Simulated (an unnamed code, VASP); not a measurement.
## Cross-check of InH between VASP and the unnamed code

Wanted: the spread between two codes on one cell, functional and k mesh. The cell is generated by rule, not measured, and may not be a known phase. The cell is taken from a series of runs on this material, whose earlier steps may have relaxed, scaled, displaced or heated it; both programs get it as it stands.

Program: the unnamed code. Level of theory: plane waves, with VASP 6.6.1 beside it; PBE. Results are calculated unless marked as measured.

The structure was built from a prototype and need not be the compound's stable phase.

## 1. The structure

Symmetry: Amm2, No. 38, orthorhombic system. Conventional cell: a = 3.175 Å, b = 4.490 Å, c = 4.490 Å, α = 90.00°, β = 90.00°, γ = 90.00°. Nearest to In lie 2 H at 2.64 Å. Nearest to H lie 2 In at 2.64 Å. Farther neighbours are not listed.

Coordinates:

```cif
data_structure
_symmetry_space_group_name_H-M 'Amm2'
_symmetry_Int_Tables_number 38
_cell_length_a 3.1750
_cell_length_b 4.4901
_cell_length_c 4.4901
_cell_angle_alpha 90.000
_cell_angle_beta 90.000
_cell_angle_gamma 90.000
_cell_volume 64.01
loop_
_atom_site_label
_atom_site_type_symbol
_atom_site_symmetry_multiplicity
_atom_site_Wyckoff_symbol
_atom_site_fract_x
_atom_site_fract_y
_atom_site_fract_z
_atom_site_occupancy
In1 In 2 a 0.00000 0.00000 0.99973 1
H1 H 2 b 0.50000 0.00000 0.53118 1
```

## 2. VASP: single point, PBE, pair 1

With cell and atoms fixed, the geometry can't cause a difference; cores, projectors, grids and the points listed under the comparison can.

Lines of VASP's logs that name or quote its potential files are left out.

INCAR

```
SYSTEM = InH
PREC = Accurate
ENCUT = 500
EDIFF = 1E-06
NELM = 120
ISMEAR = 1
SIGMA = 0.15
LREAL = .FALSE.
ALGO = Normal
GGA = PE
NBANDS = 13
LORBIT = 11
LWAVE = .FALSE.
LCHARG = .FALSE.
ISIF = 2
LASPH = .TRUE.
GGA_COMPAT = .FALSE.
KPAR = 2
```

POSCAR

```
InH
1.0
    3.1749981601      0.0000000000      0.0000000000
    0.0000000000      3.1749981601      0.0000000000
    0.0000000000      0.0000000000      3.1749981601
In H
1 1
Direct
    0.0000000000      0.9997262714      0.9997262714
    0.5000000000      0.5311795297      0.5311795297
```

KPOINTS

```
Automatic mesh
0
Gamma
12 12 12
0 0 0
```

The projector-augmented-wave data sets are In_d and H (PBE family, release 64).

On the command line:

```sh
> mpirun -np 2 vasp_std
```

Numbers of over 12 decimals in the logs are rounded to 6 here.

The log of the run:

```text
[banner, memory and clock lines left out]
running    2 mpi-ranks, on    1 nodes
 distrk:  each k-point on    1 cores,    2 groups
 distr:  one band on    1 cores,    1 groups

 POSCAR found type information on POSCAR InH
 POSCAR found :  2 types and       2 ions
 LDA part: xc-table for (Slater+PW92), standard interpolation
 POSCAR, INCAR and KPOINTS ok, starting setup
 FFT: planning ... GRIDC
 FFT: planning ... GRID_SOFT
 FFT: planning ... GRID
 WAVECAR not read
 entering main loop
       N       E                     dE             d eps       ncg     rms          rms(c)
DAV:   1     0.815238842102E+02    0.81524E+02   -0.67214E+03  7964   0.131E+03
DAV:   2    -0.673066791798E+00   -0.82197E+02   -0.79191E+02  8331   0.291E+02
DAV:   3    -0.502057767949E+01   -0.43475E+01   -0.43272E+01  9457   0.661E+01
DAV:   4    -0.512089136605E+01   -0.10031E+00   -0.10028E+00  9664   0.101E+01
DAV:   5    -0.512535203626E+01   -0.44607E-02   -0.44605E-02 10924   0.185E+00    0.303E+00
DAV:   6    -0.486967230544E+01    0.25568E+00   -0.38969E-01 10466   0.618E+00    0.128E+00
DAV:   7    -0.484171421099E+01    0.27958E-01   -0.11733E-01 10226   0.201E+00    0.496E-01
DAV:   8    -0.484226111268E+01   -0.54690E-03   -0.11662E-02  9626   0.112E+00    0.118E-01
DAV:   9    -0.484229161859E+01   -0.30506E-04   -0.14606E-04 11838   0.112E-01    0.839E-02
DAV:  10    -0.484231351904E+01   -0.21900E-04   -0.51125E-05 10285   0.109E-01    0.295E-02
DAV:  11    -0.484231555803E+01   -0.20390E-05   -0.25804E-06  9160   0.146E-02    0.125E-02
DAV:  12    -0.484231590095E+01   -0.34292E-06   -0.41458E-07  5508   0.787E-03
   1 F= -.48423159E+01 E0= -.48425468E+01  d E =0.692702E-03
```

Parts of OUTCAR (step 2):

```text
ion  position               nearest neighbor table
   1  0.000  1.000  1.000-
   2  0.500  0.531  0.531-

  LATTYP: Found a simple cubic cell.
 ALAT       =     3.1749981601

 Subroutine GETGRP returns: Found  4 space group operations
 (whereof  4 operations were pure point group operations)

The static configuration has the point symmetry C_2v.

 Found    301 irreducible k-points:

   k-points           NKPTS =    301   k-points in BZ     NKDIM =    301   number of bands    NBANDS=     13

   dimension x,y,z NGX =    24 NGY =   24 NGZ =   24
   dimension x,y,z NGXF=    48 NGYF=   48 NGZF=   48

   ENCUT  =  500.0 eV  36.75 Ry    6.06 a.u.   5.79  5.79  5.79*2*pi/ulx,y,z

   NELECT =      14.0000    total number of electrons

 k-points in reciprocal lattice and weights: Automatic mesh
   0.00000000  0.00000000  0.00000000       0.001
   0.08333333  0.00000000  0.00000000       0.001
   0.00000000  0.08333333  0.00000000       0.002
   0.16666667  0.00000000  0.00000000       0.001
   0.00000000  0.16666667  0.00000000       0.002
   0.25000000  0.00000000  0.00000000       0.001
   0.00000000  0.25000000  0.00000000       0.002
   0.33333333  0.00000000  0.00000000       0.001
   0.00000000  0.33333333  0.00000000       0.002
[...]
0.41666667  0.50000000  0.50000000       0.001
   0.50000000  0.50000000  0.50000000       0.001

 average (electrostatic) potential at core
       1 -95.4931       2 -30.2682

 E-fermi :   5.9182

 k-point     1 :       0.0000    0.0000    0.0000
  band No.  band energies     occupation
    ...
      2      -9.0417      2.00000
      3      -8.5043      2.00000
      4      -8.5034      2.00000
      5      -8.5026      2.00000
      6      -3.6370      2.00000
      7       8.0798     -0.00000
      8      11.9252      0.00000
      9      11.9408      0.00000
     10      11.9929      0.00000
     11      15.2901      0.00000
    ...

 k-point     2 :       0.0833    0.0000    0.0000
  band No.  band energies     occupation
    ...
      2      -9.0162      2.00000
      3      -8.5142      2.00000
      4      -8.5126      2.00000
      5      -8.5026      2.00000
      6      -3.5284      2.00000
      7       7.6927     -0.00000
      8      11.3332      0.00000
      9      12.0645      0.00000
     10      12.1581      0.00000
     11      15.3619      0.00000
    ...

 k-point     3 :       0.0000    0.0833    0.0000
  band No.  band energies     occupation
    ...
      2      -9.0159      2.00000
      3      -8.5135      2.00000
      4      -8.5134      2.00000
      5      -8.5025      2.00000
      6      -3.5286      2.00000
      7       7.6925     -0.00000
      8      11.3809      0.00000
      9      12.0490      0.00000
     10      12.1141      0.00000
     11      15.3709      0.00000
    ...

  Total       -0.0052614     -0.0063476     -0.0063476     -0.0000000     -0.0308120      0.0000000
  in kB       -0.2633793     -0.3177509     -0.3177509     -0.0000000     -1.5424085      0.0000000
  external PRESSURE =      -0.2996271 kB  Pullay stress =       0.0000000 kB

  energy-cutoff  :      500.00
  volume of cell :       32.01
      direct lattice vectors                 reciprocal lattice vectors
     3.174998160  0.000000000  0.000000000     0.314960812  0.000000000  0.000000000
     0.000000000  3.174998160  0.000000000     0.000000000  0.314960812  0.000000000
     0.000000000  0.000000000  3.174998160     0.000000000  0.000000000  0.314960812

 POSITION                                       TOTAL-FORCE (eV/Angst)
 -----------------------------------------------------------------------------------
      0.00000      3.17413      3.17413         0.000000     -0.092010     -0.092010
      1.58750      1.68649      1.68649         0.000000      0.092010      0.092010
 -----------------------------------------------------------------------------------
    total drift:                                0.000000     -0.000060     -0.000060

  FREE ENERGIE OF THE ION-ELECTRON SYSTEM (eV)
  ---------------------------------------------------
  free  energy   TOTEN  =        -4.8423159009 eV

  energy  without entropy=       -4.8430086029  energy(sigma->0) =       -4.84254680

 total charge
# of ion       s       p       d       tot
------------------------------------------
    1        1.059   0.366   9.863  11.288
    2        0.439   0.005   0.000   0.443
--------------------------------------------------
tot          1.497   0.371   9.863  11.732

[... 3 further parts left out ...]
```

The run ends at a pressure of -0.03 GPa, with forces up to 0.13 eV/Å.

## 3. The unnamed code: single point, PBE, pair 1

The unnamed code runs on its default PAW (the set named soft_2) files.

The same cell, functional, mesh and smearing now go to the unnamed code, which takes its cutoff from its data sets.

input.yaml

```yaml
crystal:
  lattice:
    - [3.1749981601, 0.0, 0.0]
    - [0.0, 3.1749981601, 0.0]
    - [0.0, 0.0, 3.1749981601]
  atoms:
    - { symbol: In, position: [0.0, -0.0002737286, -0.0002737286] }
    - { symbol: H, position: [0.5, 0.5311795297, 0.5311795297] }
kpoints:
  mp_grid: { grid: [12, 12, 12] }
hamiltonian:
  xc: pbe
scf:
  occupations: { method: methfessel_paxton, width: 0.15 }
output:
  forces: true
  stress: true
  eigenvalues: true
```

On the command line:

```sh
> dft run input.yaml --threads 4 --pin off --max-ram 7168MiB --backend cpu --events-out ev --progress --plain --runs-dir out
```

The log of the run:

```text
Engine: dft, aarch64-unknown-linux-gnu
Pseudopotentials: kind: paw
Pseudopotential: In, paw, valence charge 13, recommended cutoff 420 eV (normal), In.paw
Pseudopotential: H, paw, valence charge 1, recommended cutoff 420 eV (normal), H.paw
Functional definition: PBE
  parameter kappa = 0.804
  parameter beta = 0.066725
  exchange = pbe_x(kappa = kappa, mu = beta*pi^2/3)
  correlation = pbe_c(beta = beta)
Crystal: 2 atoms, lattice volume = 32.006 Å³
Basis set: ecut = 420 eV, 619 PW (Γ), exchange–correlation on 48×48×48 points (8 copies of the dense FFT grid, shifted against one another)
Bands: 11, of which v1, the nominal top of the filled ones, is band 7 counted from 1 (6 counted from 0)
Symmetry: 4 space group operations
Space group: Amm2 (ITA 38), of the structure as read, at distance tolerance 3.2e-5 Å
k-points: 301 of 1728 (time reversal used)
Non-local potential: In, projectors of the file, l = 0: 2, l = 1: 2, l = 2: 2, l = 3: 2
Non-local potential: H, projectors of the file, l = 0: 2, l = 1: 1
PAW form: soft (Blöchl's): semilocal exchange-correlation on the pseudo side does not see the compensation charge
PAW one-centre angular grid: In, 590 points (default); XC on 64 Gauss nodes
PAW one-centre angular grid: H, 110 points (default); XC on 64 Gauss nodes
Initial density: superposition of atomic densities (neutral atoms: chi_scale 0, normalization atom), corrected by the library's trained network
Initial wavefunctions: pseudopotential atomic-orbital guess
Functional: x = pbe(κ = 0.804, μ = 0.219515), c = pbe(β = 0.066725)
SCF iter   1: F=—  HF=-5612.615155 eV  |F-HF|=—  |Δ(HF+E_count)|=         —  Δρ=1.65e-3  dr2=1.20e-3  ethr=1.77e-3  ⟨swp⟩=5.0  Hψ=18813  notcnv=0
preconditioner: auto → none  [metal: Δε(μ)=0.100 eV  Ē_g=17.426 eV  σ=0.150 eV  W_gap=0.49  n_scr=6 (ndim 8)  ℏωp=24.6 eV  f_vac=0.000  D(μ)=0.21/eV (n_scr^D=0)  sad-step TF]
SCF iter   2: F=—  HF=-5612.614437 eV  |F-HF|=—  |Δ(HF+E_count)|=   7.17e-4  S|Δr|=    0.00e0  Δρ=8.85e-4  dr2=3.68e-4  ethr=8.54e-6  ⟨swp⟩=1.5  Hψ=6197  notcnv=0
SCF iter   3: F=—  HF=-5612.614411 eV  |F-HF|=—  |Δ(HF+E_count)|=   2.59e-5  S|Δr|=    0.00e0  Δρ=5.18e-4  dr2=5.54e-5  ethr=2.63e-6  ⟨swp⟩=2.0  Hψ=5342  notcnv=0
SCF iter   4: F=—  HF=-5612.614383 eV  |F-HF|=—  |Δ(HF+E_count)|=   2.82e-5  S|Δr|=    0.00e0  Δρ=1.33e-4  dr2=3.36e-6  ethr=3.96e-7  ⟨swp⟩=2.0  Hψ=4818  notcnv=0
SCF iter   5: F=—  HF=-5612.614383 eV  |F-HF|=—  |Δ(HF+E_count)|=   2.02e-7  S|Δr|=    0.00e0  Δρ=5.82e-5  dr2=6.46e-7  ethr=2.40e-8  ⟨swp⟩=2.0  Hψ=4927  notcnv=0
SCF iter   6: F=—  HF=-5612.614382 eV  |F-HF|=—  |Δ(HF+E_count)|=   2.80e-7  S|Δr|=    0.00e0  Δρ=2.55e-5  dr2=1.14e-7  ethr=4.61e-9  ⟨swp⟩=2.0  Hψ=5051  notcnv=0
SCF iter   7: F=-5612.614382 eV  HF=-5612.614382 eV  |F-HF|=1.86e-8  |Δ(HF+E_count)|=   5.31e-8  S|Δr|=    0.00e0  Δρ=1.05e-5  dr2=1.81e-8  ethr=7.14e-10  ⟨swp⟩=4.4  Hψ=10734  notcnv=0
SCF 1 converged in 7 iterations: F = -5612.614382 eV  dr2 = 1.81e-8
  greatest PAW one-centre occupation: 0.983 electrons in one spin orbital (limit 2), on the In atom at site 0 (counted from 0), in its partial waves of l = 2
SCF converged after 7 iterations
Stability not checked: this state was not tested for a lower state beside it, because cold or Methfessel-Paxton smearing, or corrected tetrahedra, fill the levels in a way that the test cannot read (fill_not_monotonic; see scf.lower_state_search)
Free energy (F): -5612.614382 eV
Harris-Foulkes:  -5612.614382 eV  (|F-HF|=1.86e-8)
Internal energy: -5612.615077 eV  (E = F + TS)
E sigma→0 (E₀):  -5612.614556 eV
Entropy (-TS):   0.000695 eV (0.347 meV/atom)
Fermi energy:    8.237333 eV
Step filling:    the computed levels leave a gap of 0.0132 eV = 0.1 smearing widths at the electron count; against every level under it full and every level over it empty, smearing changes F+E_penalty+E_count by +0.164 meV and its σ→0 estimate by -9.63e-3 meV
--- Per-component energies (eV) ---
  E_band       = -46.323601
  E_kinetic    = 252.373092
  E_local      = -1173.630276  (includes V_loc(G=0)·N_el)
  E_nonlocal   = 367.429769
  E_hartree    = 458.047818
  E_xc         = -224.387692
  E_vxc        = -110.713119  (∫ρ·V_xc dr)
  E_paw        = -4151.624573  (= ΣΔE_a)
  E_vpaw       = -297.882033  (= ΣTr[D̂ρ^β])
  E_aug_tail   = -0.000988  (compensation charges beyond the density's cutoff)
  E_ewald      = -1140.822226
  E_smearing   = 0.000695  (= −TS)
  E_closure    = 0.000000  (closes the sum)
  Σ components = -5612.614382   (vs F -5612.614382, Δ=0.00e0)
--- Forces (eV/Å), atoms counted from 1 ---
  atom   1  In     0.00000000    -0.09208397    -0.09208397
  atom   2  H      0.00000000     0.09208819     0.09208819
  max |Σ_I F_I| component: 4.22e-6 eV/Å
--- Stress (GPa, compression-positive) ---
        0.072669      -0.000000      -0.000000
       -0.000000       0.066529      -0.157977
       -0.000000      -0.157977       0.066529
  P = ⅓ Tr σ = 0.0686 GPa (0.686 kbar)
--- Band table (eV; the first three rows and the last of 301) ---
  k-point 0: bands = [... 3 lower, -6.1868, -6.1860, -1.3183, 10.3983, 14.2446, 14.2602, 14.3124, 17.6050]
  k-point 1: bands = [... 3 lower, -6.1967, -6.1859, -1.2099, 10.0113, 13.6999, 14.3684, 14.4335, 17.6857]
  k-point 2: bands = [... 3 lower, -6.2238, -6.1836, -0.8825, 8.8666, 13.1526, 14.7322, 14.7860, 17.9021]
  k-point 300: bands = [... 3 lower, -6.0323, -6.0318, 6.9060, 9.7155, 9.8885, 9.8913, 9.8992, 13.9953]
```

Run time: 2.7 s. Hardware: 4 threads of Arm Neoverse V1, shared host.

The column dr2 measures how far the density is from self-consistency, as an energy; F and HF (Harris–Foulkes) agree once it is small.

The run ends at a pressure of 0.07 GPa, with forces up to 0.13 eV/Å.

## 4. Differences

Known differences besides the potentials themselves: the cutoff is 420 eV in the unnamed code and 500 eV in VASP. Total energies have different zeros and are not compared.

Compared:

```tsv
quantity	unnamed code	VASP	difference
pressure (GPa)	0.07	-0.03	+0.10
```

Forces (eV/Å; atoms numbered as in POSCAR):

```tsv
atom	unnamed code x, y, z	VASP x, y, z
In1	0.000, -0.092, -0.092	0.000, -0.092, -0.092
H2	0.000, 0.092, 0.092	0.000, 0.092, 0.092
```

The forces differ by 0.1 meV/Å r.m.s., which is 0.1 % of the r.m.s. force of 0.075 eV/Å (both taken over all components).

## 5. VASP: single point, PBE, pair 2

With cell and atoms fixed, the geometry can't cause a difference; cores, projectors, grids and the points listed under the comparison can.

INCAR is that of step 2.

POSCAR

```
InH
1.0
    3.1749981601      0.0000000000      0.0000000000
    0.0000000000      3.1749981601      0.0000000000
    0.0000000000      0.0000000000      3.1749981601
In H
1 1
Direct
    0.0000000000      0.9995698551      0.9995698551
    0.5000000000      0.5489964038      0.5489964038
```

KPOINTS is that of step 2.

On the command line:

```sh
> mpirun -np 2 vasp_std
```

The log of the run:

```text
[... set-up lines as in an earlier step ...]
 entering main loop
       N       E                     dE             d eps       ncg     rms          rms(c)
DAV:   1     0.815490252521E+02    0.81549E+02   -0.67219E+03  7959   0.131E+03
DAV:   2    -0.674295072650E+00   -0.82223E+02   -0.79221E+02  8346   0.291E+02
DAV:   3    -0.502955131592E+01   -0.43553E+01   -0.43353E+01  9464   0.662E+01
DAV:   4    -0.513014597764E+01   -0.10059E+00   -0.10057E+00  9648   0.102E+01
[...]
DAV:  10    -0.485521286512E+01   -0.22679E-04   -0.51074E-05 10228   0.110E-01    0.293E-02
DAV:  11    -0.485521535810E+01   -0.24930E-05   -0.27353E-06  9151   0.154E-02    0.117E-02
DAV:  12    -0.485521576075E+01   -0.40265E-06   -0.39363E-07  5563   0.764E-03
   1 F= -.48552158E+01 E0= -.48553265E+01  d E =0.332255E-03
```

From OUTCAR (step 5):

```text
  Total        0.0245239      0.0075957      0.0075957     -0.0000000     -0.0582672      0.0000000
  in kB        1.2276386      0.3802316      0.3802316     -0.0000000     -2.9167825      0.0000000
  external PRESSURE =       0.6627006 kB  Pullay stress =       0.0000000 kB

 POSITION                                       TOTAL-FORCE (eV/Angst)
 -----------------------------------------------------------------------------------
      0.00000      3.17363      3.17363         0.000000     -0.133226     -0.133226
      1.58750      1.74306      1.74306         0.000000      0.133226      0.133226
 -----------------------------------------------------------------------------------
    total drift:                                0.000000     -0.000036     -0.000036

  FREE ENERGIE OF THE ION-ELECTRON SYSTEM (eV)
  ---------------------------------------------------
  free  energy   TOTEN  =        -4.8552157607 eV

  energy  without entropy=       -4.8555480157  energy(sigma->0) =       -4.85532651

[... 2 parts as in an earlier step ...]

[... 1 further part left out ...]
[key lines of the parts left out:]
E-fermi :   5.9187
```

The run ends at a pressure of 0.07 GPa, with forces up to 0.19 eV/Å.

(Continued in part 2 of 2.)

[Lines on the potential files, build, host, timing and source positions are cut from VASP's logs without a mark.]

[Logs are printed without paths, hosts, clocks, repeated set-up lines and the standing remarks that a program may print on its own settings, such as how far it seeks lower states.]

[Hosts, paths, dates, database ids (printed as entryN), source tags and the programs' standing remarks are cut or masked in the printed files.]

[VASP runs that did not converge can be left out without a line of their own.]
